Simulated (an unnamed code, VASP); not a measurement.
# Cross-check of MoS2 between VASP and the unnamed code, part 3 of 3

One calculation is typed for both programs; each brings its own data sets. How far apart do they land? Of the first pair: The structure shown is the end of the unnamed-code relaxation below.

VASP 6.6.1 and the unnamed code.

So far. Step 3 (VASP: single point, PBEsol with D3(BJ), relaxed cell …): The run ends at a pressure of -0.11 GPa, with forces up to 0.0026 eV/Å. Step 6 (VASP: single point, PBEsol with D3(BJ), start cell …): The run ends at a pressure of -2.34 GPa, with forces up to 0.41 eV/Å.

**7. Comparison**

What differs besides the data sets and the points named for the pairs above, as far as they apply: the unnamed code takes its cutoff from its data sets, VASP runs at 400 eV. Total energies have different zeros and are not compared.

Forces on 7 of the 15 atoms, those with the largest forces and the largest differences (eV/Å; atoms numbered as in POSCAR):

```csv
atom,"unnamed code x, y, z","VASP x, y, z"
S6,"0.000, 0.000, 0.418","0.000, 0.000, 0.414"
S8,"0.000, 0.000, 0.335","0.000, 0.000, 0.333"
S9,"0.000, 0.000, -0.333","0.000, 0.000, -0.331"
S10,"0.000, 0.000, 0.334","0.000, 0.000, 0.332"
S11,"0.000, 0.000, -0.334","0.000, 0.000, -0.332"
S13,"0.000, 0.000, -0.335","0.000, 0.000, -0.333"
S15,"0.000, 0.000, -0.418","0.000, 0.000, -0.414"
```

The forces differ by 1.2 meV/Å r.m.s., which is 0.7 % of the r.m.s. force of 0.164 eV/Å (both taken over all components). Where the cell holds vacuum, a pressure given here is an average over it and none of the material.

**8. The unnamed code: relaxation, PBEsol with D3(BJ)**

This run makes the geometry at which the two programs are then compared.

The structure compared here is the end of the unnamed-code relaxation.

This is the run of step 5 again, met here at its other cell.

**9. VASP: single point, PBEsol with D3(BJ), relaxed cell, pair 3**

The same cell, functional, mesh and smearing now go to VASP, with its own data sets.

The input, INCAR:

```
SYSTEM = MoS2
PREC = Accurate
ENCUT = 400
EDIFF = 1E-06
NELM = 120
ISMEAR = 0
SIGMA = 0.02
LREAL = .FALSE.
ALGO = Normal
GGA = PS
IVDW = 12
NBANDS = 80
LASPH = .TRUE.
LORBIT = 11
LWAVE = .FALSE.
LCHARG = .FALSE.
ISIF = 2
LDIPOL = .TRUE.
IDIPOL = 3
DIPOL = 0.5 0.5 0.276
LVHAR = .TRUE.
GGA_COMPAT = .FALSE.
EFERMI = MIDGAP
NELMDL = -8
KPAR = 4
```

The input, POSCAR:

```
MoS2
1.0
    3.1106437482      0.0000000000      0.0000000000
   -1.5553218741      2.6938965081      0.0000000000
    0.0000000000      0.0000000000     79.2799909600
Mo S
5 10
Direct
    0.3333333333      0.6666666667      0.1280848947
    0.6666666666      0.3333333334      0.2020113780
    0.3333333333      0.6666666667      0.2758577509
    0.6666666666      0.3333333334      0.3497041237
    0.3333333333      0.6666666667      0.4236306071
    0.6666666666      0.3333333334      0.1083460890
    0.6666666666      0.3333333334      0.1478186052
    0.3333333333      0.6666666667      0.1822982633
    0.3333333333      0.6666666667      0.2217238731
    0.6666666666      0.3333333334      0.2561456490
    0.6666666666      0.3333333334      0.2955698528
    0.3333333333      0.6666666667      0.3299916286
    0.3333333333      0.6666666667      0.3694172384
    0.6666666666      0.3333333334      0.4038968965
    0.6666666666      0.3333333334      0.4433694128
```

The input, KPOINTS:

```
Automatic mesh
0
Gamma
9 9 1
0 0 0
```

Potentials, in the order of the species: Mo_sv and S (PBE family, release 64).

Launch:

```
$ mpirun -np 4 vasp_std
```

Numbers of over 12 decimals in the logs are rounded to 6 here.

Log:

```text
[... set-up lines as in an earlier step ...]
 entering main loop
       N       E                     dE             d eps       ncg     rms          rms(c)
DAV:   1     0.984320306308E+03    0.98432E+03   -0.61691E+04  2496   0.111E+03
DAV:   2    -0.372829064358E+02   -0.10216E+04   -0.99472E+03  2392   0.301E+02
DAV:   3    -0.120497752598E+03   -0.83215E+02   -0.81539E+02  2224   0.772E+01
DAV:   4    -0.123879781430E+03   -0.33820E+01   -0.33530E+01  2552   0.147E+01
[...]
DAV:  28    -0.117023116857E+03   -0.38912E-05   -0.18290E-08  1168   0.403E-04    0.892E-04
DAV:  29    -0.117023120692E+03   -0.38345E-05   -0.64102E-08  1248   0.609E-04    0.410E-04
DAV:  30    -0.117023121482E+03   -0.79065E-06    0.62428E-09  1152   0.279E-04
   1 F= -.12257205E+03 E0= -.12257205E+03  d E =-.162859-159
```

Parts of OUTCAR (step 9):

```text
 Edisp (eV)   -5.54893

  Total      -0.43864    -0.43864    -0.45364     0.00000     0.00000     0.00000
  in kB      -1.05784    -1.05784    -1.09402     0.00000     0.00000     0.00000
  external pressure =       -1.07 kB  Pullay stress =        0.00 kB

 POSITION                                       TOTAL-FORCE (eV/Angst)
 -----------------------------------------------------------------------------------
     -0.00000      1.79593     10.15457        -0.000000      0.000000     -0.001033
      1.55532      0.89797     16.01546         0.000000     -0.000000      0.000359
     -0.00000      1.79593     21.87000         0.000000      0.000000      0.000000
      1.55532      0.89797     27.72454        -0.000000     -0.000000     -0.000359
     -0.00000      1.79593     33.58543        -0.000000      0.000000      0.001033
      1.55532      0.89797      8.58968        -0.000000      0.000000     -0.002447
      1.55532      0.89797     11.71906        -0.000000     -0.000000     -0.002063
     -0.00000      1.79593     14.45260         0.000000     -0.000000      0.002056
     -0.00000      1.79593     17.57827        -0.000000      0.000000     -0.002121
      1.55532      0.89797     20.30722         0.000000      0.000000      0.002229
      1.55532      0.89797     23.43278         0.000000      0.000000     -0.002229
     -0.00000      1.79593     26.16173        -0.000000     -0.000000      0.002121
     -0.00000      1.79593     29.28740         0.000000      0.000000     -0.002056
      1.55532      0.89797     32.02094        -0.000000     -0.000000      0.002063
      1.55532      0.89797     35.15032         0.000000      0.000000      0.002447
 -----------------------------------------------------------------------------------
    total drift:                                0.000004     -0.000002      0.000176

  FREE ENERGIE OF THE ION-ELECTRON SYSTEM (eV)
  ---------------------------------------------------
  free  energy   TOTEN  =      -122.5720516360 eV

  energy  without entropy=     -122.5720516360  energy(sigma->0) =     -122.57205164

[... 1 part as in an earlier step ...]

[... 2 further parts left out ...]
[key lines of the parts left out:]
E-fermi :   0.3873
```

The run ends at a pressure of -0.11 GPa, with forces up to 0.0024 eV/Å.

**10. Differences**

The two programs side by side:

```csv
quantity,unnamed code,VASP,difference
gap on the k mesh (eV),0.742,0.761,-0.019
```

The largest component of a force difference here is 3 meV/Å. A gap on the mesh is an upper bound, since the band edges may lie between its points. Where the cell holds vacuum, a pressure given here is an average over it and none of the material.

**11. Results**

```yaml
difference_in_gap_on_the_k_mesh_single_point_pbesol_with_d3_bj_relaxed_cell_pair_1: -0.019 eV
r_m_s_force_difference_single_point_pbesol_with_d3_bj_start_cell_pair_2: 1.2 meV/Å
difference_in_gap_on_the_k_mesh_single_point_pbesol_with_d3_bj_relaxed_cell_pair_3: -0.019 eV
```

What this shows: The difference in gap on the k mesh is -0.019 eV (single point, PBEsol with D3(BJ), relaxed cell, pair 1), within the 0.08 eV picked in this series as the mark of a large difference. How closely two codes agree says nothing of how well the functional describes the real material.

[Lines on the potential files, build, host, timing and source positions are cut from VASP's logs without a mark.]

[Logs are printed without paths, hosts, clocks, repeated set-up lines and the standing remarks that a program may print on its own settings, such as how far it seeks lower states.]

[Hosts, paths, dates, database ids (printed as entryN), source tags and the programs' standing remarks are cut or masked in the printed files.]

[VASP runs that did not converge can be left out without a line of their own.]
